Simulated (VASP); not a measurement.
Level of theory: PBE GGA, VASP's PBE PAW potentials (set 64) (plane waves; VASP 6.6.1).

Input for VASP

KPOINTS:
```
Automatic mesh
0
Gamma
1 1 1
0 0 0
```

### INCAR
```
! general
SYSTEM    =Zn36FO35
PREC      =Normal
ENCUT     =400
LREAL     =Auto
LASPH     =.True.
ISYM      =0

! electronic loop
EDIFF     =1E-6
NELM      =100
NELMIN    =4
ALGO      =Fast
LMAXMIX   =4

! smearing
ISMEAR    =0
SIGMA     =0.05

! functional
GGA       =PE

! spin
ISPIN     =2
NUPDOWN   =1

! output
LWAVE     =.True.
LCHARG    =.False.
LORBIT    =11

! other
LHYPERFINE=.True.
```

File POSCAR:
```
Zn36FO35
1.0
  9.8517776685   0.0000000000   0.0000000000
 -4.9258888341   8.5318886664   0.0000000000
  0.0000000000   0.0000000000  10.5949139258
Zn O F
36 35 1
Cartesian
  1.6268634186   0.9393941901   2.6346342486
 -0.0053627516   1.8933397185   0.0014936265
  1.6282447127   0.9414352977   7.9658362635
 -0.0140020799   1.8887481222   5.3141519335
 -0.0119025497   3.7827113912   2.6361319266
 -1.6415042915   4.7452944186   0.0059598796
 -0.0111087369   3.7843389309   7.9661576846
 -1.6410414284   4.7398329502   5.3027035102
 -1.6414231252   6.6355606027   2.6494028011
 -3.2788697011   7.5807110013   0.0052040766
 -1.6420613938   6.6356821591   7.9543930932
 -3.2845448225   7.5842251053   5.3023185451
  4.9396847031   0.9388729028   2.6363262966
  3.2843405077   1.8764188776  10.5852541900
  4.9385654422   0.9413907885   7.9651631591
  3.2814991417   1.7027154226   5.3636899188
  3.2859372966   3.7889456611   2.4397565383
  1.6265570283   4.7486173393  10.5868517155
  3.2831502159   3.7908785587   7.9696054242
  1.4768264612   4.8351322994   5.3634249962
  1.6436882333   6.6487668845   2.6361949515
 -0.0042585771   7.5809033510   0.0035925128
  1.6432083966   6.6491855392   7.9663993545
  0.0002798428   7.5835394444   5.3025406844
  8.2094134847   0.9478583765   2.6466801689
  6.5720496548   1.8928985055   0.0047346689
  8.2090232316   0.9478891416   7.9572533703
  6.5773342173   1.8893325617   5.3145110915
  6.5804609401   3.7839084767   2.6392267401
  4.9417003533   4.7480910847  10.5842860024
  6.5818877504   3.7827341560   7.9688846904
  5.0936083593   4.8372801743   5.3725750425
  4.9244053158   6.6476466919   2.6378441484
  3.2831362235   7.5896072562   0.0042203367
  4.9241495542   6.6523903973   7.9693563993
  3.2832284012   7.5988238707   5.3142032277
  1.6301056997   0.9518453178   4.6449982856
 -0.0021141437   1.8945407337   2.0045909415
  1.6397360990   0.9459103313   9.9594794083
  0.0003477609   1.8967880989   7.3096430803
 -0.0004210935   3.7807556972   4.6458384919
 -1.6416253049   4.7425703606   2.0097027840
 -0.0016418007   3.7913221188   9.9599286708
 -1.6416196224   4.7395467139   7.3008226216
 -1.6421216817   6.6359515040   4.6581938197
 -3.2819922077   7.5800162061   2.0090692050
 -1.6416786562   6.6354797349   9.9511238767
 -3.2846732370   7.5837880124   7.3007351585
  4.9338581904   0.9518265212   4.6462000285
  3.2835458263   1.8843634183   2.0181923116
  4.9283405841   0.9458740051   9.9587844074
  3.2830697850   1.8993811540   7.3124619017
  1.6361441838   4.7419911290   2.0197999404
  3.2836748413   3.7904967149   9.9769749317
  1.6457182788   4.7375931409   7.3120938471
  1.6509940486   6.6414307008   4.6459785821
 -0.0019004073   7.5801346398   2.0077277596
  1.6420294186   6.6372011569   9.9600943891
  0.0003539203   7.5834005691   7.3007460088
  8.2076145166   0.9485929005   4.6517361158
  6.5683508354   1.8955778223   2.0074296844
  8.2091749121   0.9476642590   9.9540216323
  6.5662502414   1.8967881185   7.3098379293
  6.5678499386   3.7825406391   4.6490016257
  4.9336601392   4.7425529248   2.0175773743
  6.5713051137   3.7903593012   9.9617045787
  4.9230393308   4.7383652282   7.3197189685
  4.9164154354   6.6408001072   4.6479885740
  3.2845132006   7.5848613795   2.0070330988
  4.9259306360   6.6386391129   9.9622122668
  3.2833761286   7.5827455726   7.3096431142
  3.2848398367   3.7905832095   4.6569886366
```

POTCAR, in this order: Zn O F (PBE.64 set). Program: vasp_gam. Read from the step before: WAVECAR. The INCAR's line for the spin-polarised start is left out here.

The run wrote:

**OSZICAR**
```
       N       E                     dE             d eps       ncg     rms          rms(c)
DAV:   1    -0.317956302159E+03   -0.31796E+03   -0.16814E-05  2076   0.735E-02    0.497E-03
RMM:   2    -0.317956301524E+03    0.63525E-06   -0.88263E-06  1701   0.758E-03    0.384E-03
RMM:   3    -0.317956300957E+03    0.56739E-06   -0.16202E-06  1166   0.322E-03    0.134E-03
RMM:   4    -0.317956300640E+03    0.31678E-06   -0.83213E-07  1132   0.146E-03
   1 F= -.31795630E+03 E0= -.31795630E+03  d E =-.924932E-15  mag=     1.0000
```

File OUTCAR:
```
------------------------ aborting loop because EDIFF is reached ----------------------------------------
  FORCE on cell =-STRESS in cart. coord.  units (eV):
  Direction    XX          YY          ZZ          XY          YZ          ZX
  --------------------------------------------------------------------------------------
  Total      -13.7454787    -13.9859848    -18.4876586     -0.1996927      0.0042312      0.0183777
  in kB      -24.7293805    -25.1620731    -33.2609983     -0.3592655      0.0076123      0.0330632
  external PRESSURE =     -27.7174839 kB  Pullay stress =       0.0000000 kB
  volume of cell :      890.55
      direct lattice vectors                 reciprocal lattice vectors
     9.851777669  0.000000000  0.000000000     0.101504524  0.058603671  0.000000000
    -4.925888834  8.531888666  0.000000000     0.000000000  0.117207343  0.000000000
     0.000000000  0.000000000 10.594913926     0.000000000  0.000000000  0.094384910
 POSITION                                       TOTAL-FORCE (eV/Angst)
 -----------------------------------------------------------------------------------
      1.62686      0.93939      2.63463         0.011497      0.007073      0.005629
     -0.00536      1.89334      0.00149         0.006663      0.001378      0.000738
      1.62824      0.94144      7.96584         0.005268      0.002110     -0.001194
     -0.01400      1.88875      5.31415         0.004509      0.002689      0.000119
     -0.01190      3.78271      2.63613         0.011758      0.005860      0.003814
     -1.64150      4.74529      0.00596         0.002892     -0.000916      0.004108
     -0.01111      3.78434      7.96616         0.003105      0.000695     -0.003754
     -1.64104      4.73983      5.30270        -0.004355      0.001710     -0.004602
     -1.64142      6.63556      2.64940        -0.001507     -0.001293      0.014178
     -3.27887      7.58071      0.00520        -0.000982      0.001521      0.004235
     -1.64206      6.63568      7.95439        -0.001411      0.000403     -0.020394
     -3.28454      7.58423      5.30232         0.002921     -0.007378     -0.004412
      4.93968      0.93887      2.63633        -0.011892      0.009626      0.002504
      3.28434      1.87642     10.58525        -0.003326      0.015351     -0.004626
      4.93857      0.94139      7.96516        -0.006045      0.001756     -0.002905
      3.28150      1.70272      5.36369         0.002177      0.014791      0.019957
      3.28594      3.78895      2.43976        -0.007217      0.002789     -0.002948
      1.62656      4.74862     10.58685         0.012484     -0.008797     -0.005914
      3.28315      3.79088      7.96961         0.001981     -0.001253      0.003982
      1.47683      4.83513      5.36342         0.005588     -0.004981      0.018573
      1.64369      6.64877      2.63619        -0.000100     -0.012641      0.003608
     -0.00426      7.58090      0.00359         0.000709     -0.001540      0.001994
      1.64321      6.64919      7.96640        -0.000989     -0.003905     -0.004900
      0.00028      7.58354      5.30254        -0.003673     -0.000525     -0.004130
      8.20941      0.94786      2.64668         0.001882     -0.001631      0.007572
      6.57205      1.89290      0.00473        -0.002770     -0.000508      0.000111
      8.20902      0.94789      7.95725         0.002141      0.000356     -0.014061
      6.57733      1.88933      5.31451         0.002059      0.000880     -0.002181
      6.58046      3.78391      2.63923        -0.010627      0.006663     -0.000571
      4.94170      4.74809     10.58429        -0.015096     -0.005739     -0.001763
      6.58189      3.78273      7.96888        -0.003386      0.002884     -0.007632
      5.09361      4.83728      5.37258        -0.010739     -0.004798      0.003051
      4.92441      6.64765      2.63784         0.001059     -0.009516      0.002479
      3.28314      7.58961      0.00422         0.000875     -0.004272      0.002794
      4.92415      6.65239      7.96936         0.002087     -0.005243     -0.008359
      3.28323      7.59882      5.31420         0.000316     -0.007691     -0.001342
      1.63011      0.95185      4.64500         0.008038      0.008248     -0.000753
     -0.00211      1.89454      2.00459         0.000341      0.001607      0.010827
      1.63974      0.94591      9.95948        -0.000764     -0.007308      0.002232
      0.00035      1.89679      7.30964        -0.000001      0.000304     -0.008899
     -0.00042      3.78076      4.64584         0.008337      0.002376      0.001431
     -1.64163      4.74257      2.00970        -0.001093     -0.003517      0.006060
     -0.00164      3.79132      9.95993        -0.008049     -0.000214      0.000166
     -1.64162      4.73955      7.30082        -0.000870     -0.005497     -0.004038
     -1.64212      6.63595      4.65819         0.000617     -0.000683      0.002595
     -3.28199      7.58002      2.00907         0.000294      0.002924      0.006752
     -1.64168      6.63548      9.95112        -0.001322     -0.001047      0.002352
     -3.28467      7.58379      7.30074        -0.003438      0.001690     -0.005200
      4.93386      0.95183      4.64620        -0.003586      0.010092     -0.000598
      3.28355      1.88436      2.01819         0.000054      0.003934      0.001044
      4.92834      0.94587      9.95878         0.002450     -0.004600      0.004771
      3.28307      1.89938      7.31246         0.002058      0.004469     -0.001525
      1.63614      4.74199      2.01980        -0.000530      0.001293     -0.002640
      3.28367      3.79050      9.97697         0.002173      0.002918     -0.009262
      1.64572      4.73759      7.31209         0.004399     -0.002079      0.001567
      1.65099      6.64143      4.64598         0.002208     -0.007996      0.000296
     -0.00190      7.58013      2.00773         0.000670      0.005781      0.006579
      1.64203      6.63720      9.96009        -0.001540      0.006282      0.000085
      0.00035      7.58340      7.30075         0.004510      0.003351     -0.005281
      8.20761      0.94859      4.65174         0.002893     -0.001065      0.001653
      6.56835      1.89558      2.00743        -0.000445     -0.002619      0.007008
      8.20917      0.94766      9.95402        -0.002150     -0.000338     -0.002966
      6.56625      1.89679      7.30984        -0.002317      0.000155     -0.009970
      6.56785      3.78254      4.64900        -0.011686     -0.001927     -0.003768
      4.93366      4.74255      2.01758         0.000353      0.001125      0.001442
      6.57131      3.79036      9.96170         0.003200      0.001172     -0.000399
      4.92304      4.73837      7.31972        -0.002938     -0.002886     -0.004318
      4.91642      6.64080      4.64799        -0.001655     -0.010544     -0.001981
      3.28451      7.58486      2.00703        -0.004071     -0.001578      0.008302
      4.92593      6.63864      9.96221         0.003394      0.000233     -0.002481
      3.28338      7.58275      7.30964         0.000548     -0.001611     -0.007394
      3.28484      3.79058      4.65699         0.002065      0.001642      0.002557
 -----------------------------------------------------------------------------------
    total drift:                               -0.000768      0.014506      0.020090
  FREE ENERGIE OF THE ION-ELECTRON SYSTEM (eV)
  ---------------------------------------------------
  free  energy   TOTEN  =      -317.9563006400 eV

  energy  without entropy=     -317.9563006400  energy(sigma->0) =     -317.95630064

 total charge

# of ion       s       p       d       tot
------------------------------------------
    1        0.447   0.458   9.893  10.798
    2        0.447   0.458   9.893  10.798
    3        0.448   0.455   9.891  10.794
    4        0.447   0.456   9.892  10.795
    5        0.447   0.458   9.893  10.799
    6        0.448   0.457   9.892  10.797
    7        0.448   0.455   9.891  10.794
    8        0.450   0.456   9.890  10.795
    9        0.447   0.458   9.893  10.798
   10        0.448   0.457   9.892  10.797
   11        0.447   0.455   9.891  10.793
   12        0.450   0.456   9.890  10.795
...
```
(Selected blocks of OUTCAR.)

At this cut-off the stress carries a Pulay error, which pulls relaxed volumes low.  The supercell is sampled at Γ alone, which is coarse: total energies, pressure and levels can be off, energies of defects by several tenths of an eV. The run has a spin-polarised start.

The cell is a supercell of wurtzite ZnO with a neutral defect: one F atom in place of an O atom. The total moment is held at 1 μB by NUPDOWN.
